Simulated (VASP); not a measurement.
Computed with PBEsol GGA with D2 dispersion, VASP's PBE PAW potentials (set 64) (plane waves; VASP).

VASP ran on this input.

### POSCAR
```
LaScO3
1
    5.6642450000     0.0000000000     0.0000000000
    0.0000000000     7.9078060000     0.0000000000
    0.0000000000     0.0000000000     5.5486190000
La Sc O
4 4 12
Direct
  0.9553800000   0.2500000000   0.0114600000
  0.0446200000   0.7500000000   0.9885400000
  0.5446200000   0.7500000000   0.5114600000
  0.4553800000   0.2500000000   0.4885400000
  0.5000000000   0.0000000000   0.0000000000
  0.0000000000   0.0000000000   0.5000000000
  0.0000000000   0.5000000000   0.5000000000
  0.5000000000   0.5000000000   0.0000000000
  0.5337700000   0.2500000000   0.8994800000
  0.4662300000   0.7500000000   0.1005200000
  0.9662300000   0.7500000000   0.3994800000
  0.0337700000   0.2500000000   0.6005200000
  0.2962800000   0.9464800000   0.7036200000
  0.7037200000   0.0535200000   0.2963800000
  0.2037200000   0.0535200000   0.2036200000
  0.7962800000   0.9464800000   0.7963800000
  0.7962800000   0.5535200000   0.7963800000
  0.2037200000   0.4464800000   0.2036200000
  0.7037200000   0.4464800000   0.2963800000
  0.2962800000   0.5535200000   0.7036200000
```

**INCAR**
```
# general
SYSTEM   =  LaScO3
PREC     =  Accurate
ENCUT    =  400
LREAL    =  Auto
LASPH    =  .TRUE.

# electronic loop
EDIFF    =  1E-6
NELM     =  100
ALGO     =  Normal
LMAXMIX  =  6

# smearing
ISMEAR   =  0
SIGMA    =  0.01

# functional
GGA      =  PS
IVDW     =  10

# ions
ISIF     =  2

# output
LWAVE    =  .FALSE.
LCHARG   =  .FALSE.
```

### KPOINTS
```
Automatic mesh
0
Gamma
4 3 4
0 0 0
```

POTCAR, in this order: La Sc_sv O (PBE.64 set). Program: vasp_std.

The run wrote:

### stdout
```
 POSCAR found type information on POSCAR LaScO
 POSCAR found :  3 types and      20 ions
 Reading from existing POTCAR
 Reading from existing POTCAR

 -----------------------------------------------------------------------------
|                                                                             |
|               ----> ADVICE to this user running VASP <----                  |
|                                                                             |
|     You enforced a specific xc type in the INCAR file but a different       |
|     type was found in the POTCAR file.                                      |
|     I HOPE YOU KNOW WHAT YOU ARE DOING!                                     |
|                                                                             |
 -----------------------------------------------------------------------------

 -----------------------------------------------------------------------------
|                                                                             |
|     EEEEEEE  RRRRRR   RRRRRR   OOOOOOO  RRRRRR      ###     ###     ###     |
|     E        R     R  R     R  O     O  R     R     ###     ###     ###     |
|     E        R     R  R     R  O     O  R     R     ###     ###     ###     |
|     EEEEE    RRRRRR   RRRRRR   O     O  RRRRRR       #       #       #      |
|     E        R   R    R   R    O     O  R   R                               |
|     E        R    R   R    R   O     O  R    R      ###     ###     ###     |
|     EEEEEEE  R     R  R     R  OOOOOOO  R     R     ###     ###     ###     |
|                                                                             |
|     vdw_forces_G: ERROR unsupported xc-functional:                          |
|      please define parameter VDW_S6 for this functional                     |
|                                                                             |
|       ---->  I REFUSE TO CONTINUE WITH THIS SICK JOB ... BYE!!! <----       |
|                                                                             |
 -----------------------------------------------------------------------------
```

VASP stops with an error: vdw_forces_G: ERROR unsupported xc-functional: please define parameter VDW_S6 for this functional ----> I REFUSE TO CONTINUE WITH THIS SICK JOB ... BYE!!! <----

The structure comes from a computed database's LaScO3 entry, with the cell scaled to be smaller than at equilibrium; how it stands against other phases isn't given here. The cell was not relaxed at this level. The run is one of a series of settings (GGA = PS, IVDW = 10 against the base run), some of them coarse on purpose.
